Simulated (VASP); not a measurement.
# BeRu (P-6m2) in VASP: settings compared, part 2 of 2

VASP 6.6.1.

**4. Relaxation of cell and atoms, r2SCAN+rVV10**

File INCAR:

```
ALGO     = Normal         # electronic algorithm
BPARAM   = 11.95        
CPARAM   = 0.0093       
EDIFF    = 1E-6           # SCF threshold, eV
EDIFFG   = -0.01          # ionic threshold
ENCUT    = 600            # plane-wave cutoff, eV
IBRION   = 2              # ionic algorithm
ISIF     = 3              # what is computed and relaxed
ISMEAR   = 1              # smearing method
IVDW_NL  = 2            
LASPH    = True           # aspherical terms in the spheres
LCHARG   = False          # write CHGCAR
LMIXTAU  = True         
LREAL    = False          # projectors in reciprocal space
LUSE_VDW = True         
LWAVE    = False          # write WAVECAR
METAGGA  = R2SCAN         # meta-GGA
NELM     = 60             # most SCF steps
NSW      = 60             # ionic steps
PREC     = Accurate       # precision mode
SIGMA    = 0.1            # smearing width, eV
```

File KPOINTS:

```
k-points
0
Gamma
  12 12 7
```

File POSCAR:

```
BeRu
1.0
    2.4993717800      0.0000000000      0.0000000000
   -1.2496858900      2.1645194500      0.0000000000
    0.0000000000      0.0000000000      3.7955181000
Be Ru
1 1
Direct
    0.0000000000      0.0000000000      0.5000000000
    0.6666666700      0.3333333300      0.0000000000
```

Potentials or basis: VASP PAW PBE potentials, release 64 (Be, Ru_pv).

Run with:

```bash
$ cat potpaw_PBE.64/Be/POTCAR potpaw_PBE.64/Ru_pv/POTCAR > POTCAR
$ mpirun -np 1 vasp_std > vasp.out
```

OUTCAR:

```text
BPARAM = 11.95
   EDIFF = 1E-6
   EDIFFG = -0.01
   ENCUT = 600
   IBRION = 2
   ISIF = 3
   ISMEAR = 1
   IVDW_NL = 2
   LASPH = True
   LREAL = False
   METAGGA = R2SCAN
   NELM = 60
   NSW = 60
   PREC = Accurate

 ion  position               nearest neighbor table
   1  0.000  0.000  0.500-   2 2.38   2 2.38   2 2.38   2 2.38   2 2.38   2 2.38
   2  0.667  0.333  0.000-   1 2.38   1 2.38   1 2.38   1 2.38   1 2.38   1 2.38

  LATTYP: Found a hexagonal cell.
 ALAT       =     2.4993717800
 C/A-ratio  =     1.5185888432

  Lattice vectors:

 A1 = (   2.4993717800,   0.0000000000,   0.0000000000)
 A2 = (  -1.2496858900,   2.1645194500,   0.0000000000)
 A3 = (   0.0000000000,   0.0000000000,   3.7955181000)

Analysis of symmetry for initial positions (statically):
=====================================================================
 Subroutine PRICEL returns:
 Original cell was already a primitive cell.

 Routine SETGRP: Setting up the symmetry group for a
 hexagonal supercell.

 Subroutine GETGRP returns: Found 12 space group operations
 (whereof 12 operations were pure point group operations)
 out of a pool of 24 trial point group operations.

The static configuration has the point symmetry D_3h.

Analysis of symmetry for dynamics (positions and initial velocities):
=====================================================================
 Subroutine PRICEL returns:
 Original cell was already a primitive cell.

 Routine SETGRP: Setting up the symmetry group for a
 hexagonal supercell.

 Subroutine GETGRP returns: Found 12 space group operations
 (whereof 12 operations were pure point group operations)
 out of a pool of 24 trial point group operations.

The dynamic configuration has the point symmetry D_3h.

 Subroutine INISYM returns: Found 12 space group operations
 (whereof 12 operations are pure point group operations),
 and found     1 'primitive' translations

----------------------------------------------------------------------------------------

                                     Primitive cell

  volume of cell :      20.5335

  direct lattice vectors                    reciprocal lattice vectors
[... 118 lines left out ...]
   LEPSILON=     F    determine dielectric tensor
   LRPA    =     F    only Hartree local field effects (RPA)
 conjugate gradient relaxation of ions
 non-spin polarized calculation
 Methfessel and Paxton  Order N= 1 SIGMA  =   0.10
  energy-cutoff  :      600.00
  volume of cell :       20.53
 maximum number of plane-waves:       711
 NGX is ok and might be reduce to    20
   NGX =  9   NGY =  9   NGZ = 15

--------------------------------------- Ionic step        1  -------------------------------------------

 number of electron      16.0000002 magnetization

 Free energy of the ion-electron system (eV)
  ---------------------------------------------------
  ext. energy  EPLUGINS =         0.00000000
  ---------------------------------------------------
  free energy    TOTEN  =       -29.18360546 eV

  energy without entropy =      -29.18271395  energy(sigma->0) =      -29.18330829

 E-fermi :  10.9646     XC(G=0): -14.1451

 val. band max:       10.9478007423   @ k =   0.2500   0.0000   0.2857
 cond. band min:      10.9734297242   @ k =   0.2500   0.0000   0.4286
 fundamental gap:      0.0256289820
 Fermi energy:        10.9645856427

 k-point     1 :       0.0000    0.0000    0.0000
  band No.  band energies     occupation
      1     -33.2181      2.00000
      2     -32.3661      2.00000
      3     -32.3661      2.00000
      4       1.0746      2.00000
      5       5.0580      2.00000
      6       8.5378      2.00000
      7       8.5378      2.00000
      8      10.3100      2.00000
      9      12.0095     -0.00000
     10      12.0095     -0.00000
     11      20.0786      0.00000
     12      20.5120      0.00000
[... 446 lines left out ...]
  FREE ENERGIE OF THE ION-ELECTRON SYSTEM (eV)
  ---------------------------------------------------
  free  energy   TOTEN  =       -29.4949506282 eV

  energy  without entropy=      -29.4955304359  energy(sigma->0) =      -29.49514390

[... ionic steps 4 to 9 ...]

--------------------------------------- Ionic step       10  -------------------------------------------

 number of electron      16.0000001 magnetization

------------------------ aborting loop because EDIFF is reached ----------------------------------------
[... 67 lines left out ...]
--------------------------------------- Ionic step       12  -------------------------------------------

 number of electron      16.0000001 magnetization

 Free energy of the ion-electron system (eV)
  ---------------------------------------------------
  ext. energy  EPLUGINS =         0.00000000
  ---------------------------------------------------
  free energy    TOTEN  =       -29.57123096 eV

  energy without entropy =      -29.57189020  energy(sigma->0) =      -29.57145071

 E-fermi :   9.3142     XC(G=0): -13.6528

 val. band max:        9.3103610774   @ k =   0.1667   0.0000   0.4286
 cond. band min:       9.3460755739   @ k =   0.0833   0.0833   0.4286
 fundamental gap:      0.0357144965
 Fermi energy:         9.3142315960

 k-point     1 :       0.0000    0.0000    0.0000
  band No.  band energies     occupation
      1     -34.2972      2.00000
      2     -33.9386      2.00000
      3     -33.9386      2.00000
      4       0.3588      2.00000
      5       4.8019      2.00000
      6       7.4531      2.00000
      7       7.4531      2.00000
      8      10.0421     -0.00000
      9      10.0421     -0.00000
     10      10.6370     -0.00000
     11      18.7251      0.00000
     12      21.0577      0.00000
[... 374 lines left out ...]
  FREE ENERGIE OF THE ION-ELECTRON SYSTEM (eV)
  ---------------------------------------------------
  free  energy   TOTEN  =       -29.5712309598 eV

  energy  without entropy=      -29.5718901957  energy(sigma->0) =      -29.57145071

 reached required accuracy - stopping structural energy minimisation
```

Run time: 7.2 min. Hardware: 1 thread of Intel Xeon 6975P-C (Granite Rapids), shared host; peak memory 0.23 GiB.

What came out:

* Free energy: -29.5712 eV
* Relaxed volume: 11.19 Å³/atom
* Relaxed cell: a = 2.690 Å, b = 2.690 Å, c = 3.572 Å, α = 90.00°, β = 90.00°, γ = 120.00°
* Space group after relaxing (to 0.05 Å): P-6m2 (No. 187)
* Energy gained by relaxing: 193.8 meV/atom
* Ionic steps: 12
* Pressure after relaxing: 0.0 GPa
* Band gap on the k mesh: none (metal or under the smearing width)

Stress tensor (GPa, compression positive):
```
-0.01  0.00  0.00
 0.00 -0.01  0.00
 0.00  0.00  0.07
```

Step by step:
| step | energy change (eV) | largest force (eV/Å) | pressure (GPa) | volume (Å³) |
| --- | --- | --- | --- | --- |
| 1 | 0.0000 | 0.0000 | 33.58 | 20.53 |
| 2 | 0.1842 | 0.0000 | -30.06 | 27.50 |
| 3 | -0.3113 | 0.0000 | -5.15 | 23.28 |
| 4 | -0.3121 | 0.0000 | -4.01 | 23.16 |
| 5 | -0.3743 | 0.0000 | -1.67 | 22.68 |
| 6 | -0.3873 | 0.0000 | 0.17 | 22.39 |
| 7 | -0.3875 | 0.0000 | 0.48 | 22.34 |
| 8 | -0.3875 | 0.0000 | 0.60 | 22.32 |
| 9 | -0.3874 | 0.0000 | -0.67 | 22.44 |
| 10 | -0.3876 | 0.0000 | 0.09 | 22.37 |
| 11 | -0.3876 | 0.0000 | 0.07 | 22.37 |
| 12 | -0.3876 | 0.0000 | 0.02 | 22.38 |

Final structure:
```
Be Ru
1.0
     2.68977    0.00000    0.00000
    -1.34488    2.32941    0.00000
     0.00000    0.00000    3.57187
Be Ru
1 1
Direct
  0.00000 0.00000 0.50000
  0.66667 0.33333 0.00000
```

Caveat: the PAW data sets were made with another functional, which shifts forces and pressure a little; pairwise dispersion overbinds metals, which lowers pressure and volume.

**5. Relaxation of the atoms, r2SCAN (atoms moved at random, drawn with an rms of 0.05 Å)**

File INCAR:

```
SYSTEM = BeRu
PREC = Accurate
ENCUT = 520
EDIFF = 1E-7
ISMEAR = 1
SIGMA = 0.1
LREAL = .FALSE.
LASPH = .TRUE.
NELM = 80
ALGO = Normal
ISIF = 2
LWAVE = .FALSE.
LCHARG = .FALSE.
METAGGA = R2SCAN
LMIXTAU = .TRUE.
IBRION = 2
NSW = 40
EDIFFG = -0.005
```

File KPOINTS:

```
regular mesh
0
G
  12 12 7
  0 0 0
```

File POSCAR:

```
BeRu
1.0
    2.4993717800      0.0000000000      0.0000000000
   -1.2496858900      2.1645194500      0.0000000000
    0.0000000000      0.0000000000      3.7955181000
Be Ru
1 1
Direct
   -0.0090370000     -0.0228420000      0.5047420000
    0.6787620000      0.3351700000     -0.0024890000
```

Run with:

```bash
$ cat potpaw_PBE.64/Be/POTCAR potpaw_PBE.64/Ru_pv/POTCAR > POTCAR
$ mpirun -np 1 vasp_std > vasp.out
```

Run time: 13 min. Hardware: 1 thread of Intel Xeon 6975P-C (Granite Rapids), shared host; peak memory 0.26 GiB.

The run converged. Its results:

- Free energy: -29.4415 eV
- Energy gained by relaxing: 4.3 meV/atom
- Ionic steps: 7
- Pressure after relaxing: 34.7 GPa
- Band gap on the k mesh: none (metal or under the smearing width)

Forces on the atoms (eV/Å):
```
Be   0.002 -0.002  0.000
Ru  -0.002  0.002  0.000
```

Stress tensor (GPa, compression positive):
```
47.78 -0.02  0.00
-0.02 47.75  0.00
 0.00  0.00  8.55
```

The path:
```csv
step,energy change (eV),largest force (eV/Å),pressure (GPa)
1,0.0000,0.3236,34.86
2,-0.0061,0.1206,34.72
3,-0.0065,0.1254,34.72
4,-0.0078,0.0786,34.71
5,-0.0086,0.0051,34.69
6,-0.0086,0.0054,34.69
7,-0.0086,0.0030,34.69
```

Final structure:
```yaml
crystal:
  lattice:
    - [2.49937, 0.00000, 0.00000]
    - [-1.24969, 2.16452, 0.00000]
    - [0.00000, 0.00000, 3.79552]
  atoms:
    - { symbol: Be, position: [0.00146, 0.98967, 0.50112] }
    - { symbol: Ru, position: [0.66826, 0.32266, 0.00113] }
```

Levels at points of the mesh, in eV from the Fermi level:
| k point | band 4 | band 5 | band 6 | band 7 | band 8 | band 9 | band 10 | band 11 | band 12 |
| --- | --- | --- | --- | --- | --- | --- | --- | --- | --- |
| (0.00, 0.00, 0.00) | -9.88 | -5.90 | -2.43 | -2.43 | -0.65 | 1.04 | 1.04 | 9.12 | 9.55 |
| (0.50, 0.00, 0.00) | -6.81 | -5.57 | -4.58 | -1.02 | -0.17 | 3.37 | 5.75 | 7.83 | 9.13 |
| (0.00, 0.50, 0.00) | -6.81 | -5.57 | -4.58 | -1.02 | -0.17 | 3.37 | 5.75 | 7.83 | 9.13 |
| (0.50, 0.50, 0.00) | -6.81 | -5.57 | -4.58 | -1.02 | -0.17 | 3.37 | 5.74 | 7.84 | 9.13 |

Caveat: the PAW data sets were made with another functional, which shifts forces and pressure a little.

**6. Relaxation of cell and atoms, PBE**

File INCAR:

```
SYSTEM = BeRu
PREC     = Accurate       ! precision mode
ENCUT    = 600            ! plane-wave cutoff, eV
EDIFF    = 1E-6           ! SCF threshold, eV
ISMEAR   = 1              ! smearing method
SIGMA    = 0.1            ! smearing width, eV
LREAL    = .False.        ! projectors in reciprocal space
LASPH    = .True.         ! aspherical terms in the spheres
NELM     = 80             ! most SCF steps
ALGO     = Normal         ! electronic algorithm
ISIF     = 3              ! what is computed and relaxed
LWAVE    = .False.        ! write WAVECAR
LCHARG   = .False.        ! write CHGCAR
GGA      = PE             ! functional
IBRION   = 2              ! ionic algorithm
NSW      = 60             ! ionic steps
EDIFFG   = -0.005         ! ionic threshold
```

File KPOINTS:

```
regular mesh
0
Gamma
  12 12 7
  0 0 0
```

File POSCAR:

```
BeRu
1.0
    2.4993717800      0.0000000000      0.0000000000
   -1.2496858900      2.1645194500      0.0000000000
    0.0000000000      0.0000000000      3.7955181000
Be Ru
1 1
Direct
    0.0000000000      0.0000000000      0.5000000000
    0.6666666700      0.3333333300      0.0000000000
```

Potentials or basis: VASP PAW PBE potentials, release 64 (Be, Ru_pv).

Run with:

```bash
$ cat potpaw_PBE.64/Be/POTCAR potpaw_PBE.64/Ru_pv/POTCAR > POTCAR
$ mpirun -np 1 vasp_std > vasp.out
```

It took 2.9 min on 1 thread of Intel Xeon Platinum 8259CL at 2.50GHz (Skylake/Cascade Lake), shared host; peak memory 0.16 GiB.

It converged, with:

* Free energy: -13.0984 eV
* Relaxed volume: 11.37 Å³/atom
* Relaxed cell: a = 2.706 Å, b = 2.706 Å, c = 3.586 Å, α = 90.00°, β = 90.00°, γ = 120.00°
* Space group after relaxing (to 0.05 Å): P-6m2 (No. 187)
* Energy gained by relaxing: 225.0 meV/atom
* Ionic steps: 23
* Pressure after relaxing: 0.0 GPa
* Band gap on the k mesh: none (metal or under the smearing width)

Step by step:
| step | energy change (eV) | largest force (eV/Å) | pressure (GPa) | volume (Å³) |
| --- | --- | --- | --- | --- |
| 1 | 0.0000 | 0.0000 | 36.79 | 20.53 |
| 2 | 0.1431 | 0.0000 | -28.65 | 28.24 |
| 3 | -0.3754 | 0.0000 | -5.02 | 23.65 |
| 4 | -0.3763 | 0.0000 | -3.93 | 23.52 |
| 5 | -0.4389 | 0.0000 | -1.68 | 23.04 |
| 6 | -0.4496 | 0.0000 | -0.22 | 22.79 |
| 7 | -0.4501 | 0.0000 | 0.19 | 22.72 |
| 8 | -0.4501 | 0.0000 | 0.30 | 22.70 |
| 9 | -0.4500 | 0.0000 | -0.32 | 22.78 |
| 10 | -0.4501 | 0.0000 | 0.00 | 22.74 |
| 11 | -0.4501 | 0.0000 | -0.07 | 22.74 |
| 12 | -0.4501 | 0.0000 | 0.13 | 22.72 |
| 13 | -0.4501 | 0.0000 | 0.07 | 22.73 |
| 14 | -0.4501 | 0.0000 | 0.06 | 22.73 |
| 15 | -0.4501 | 0.0000 | 0.04 | 22.74 |
| 16 | -0.4501 | 0.0000 | -0.05 | 22.74 |
| 17 | -0.4501 | 0.0000 | 0.08 | 22.74 |
| 18 | -0.4501 | 0.0000 | -0.01 | 22.73 |
| 19 | -0.4501 | 0.0000 | 0.12 | 22.73 |
| 20 | -0.4501 | 0.0000 | 0.08 | 22.73 |
| 21 | -0.4501 | 0.0000 | 0.12 | 22.73 |
| 22 | -0.4501 | 0.0000 | 0.09 | 22.73 |
| 23 | -0.4501 | 0.0000 | 0.04 | 22.73 |

Final structure:
```
Be Ru
1.0
     2.70564    0.00000    0.00000
    -1.35282    2.34315    0.00000
     0.00000    0.00000    3.58581
Be Ru
1 1
Cartesian
  0.0000 0.0000 1.7929
  1.3528 0.7811 0.0000
```

Levels at points of the mesh, in eV from the Fermi level:
```tsv
k point	band 4	band 5	band 6	band 7	band 8	band 9	band 10	band 11	band 12
(0.00, 0.00, 0.00)	-8.28	-4.19	-1.76	-1.76	0.68	0.68	1.27	11.06	11.32
(0.50, 0.00, 0.00)	-5.27	-3.82	-3.52	-1.14	-0.11	2.26	5.06	7.62	8.17
```

**7. Summary**

| task | level | cell | cutoff (eV) | gap on the mesh (eV) | pressure (GPa) | relaxed volume (Å³/atom) |
| --- | --- | --- | --- | --- | --- | --- |
| relaxation of cell and atoms | r2SCAN | relaxed | 600 | none | 0.0 | 11.24 |
| relaxation of cell and atoms | TPSS | relaxed | 600 | none | 0.0 | 11.28 |
| relaxation of cell and atoms | r2SCAN+rVV10 | relaxed | 600 | none | 0.0 | 11.19 |
| relaxation of the atoms | r2SCAN | atoms relaxed from: atoms moved at random, drawn with an rms of 0.05 Å | 520 | none | 34.7 | - |
| relaxation of cell and atoms | PBE | relaxed | 600 | none | 0.0 | 11.37 |

Alike in all rows: potentials or basis VASP PAW PBE potentials, release 64 (Be, Ru_pv); no spin polarisation; k mesh 12 × 12 × 7; smearing methfessel-paxton 0.1 eV.

Caveats: the PAW data sets were made with another functional, which shifts forces and pressure a little (some runs); pairwise dispersion overbinds metals, which lowers pressure and volume (some runs).

Absolute energies hang on the potentials; compare differences alone.
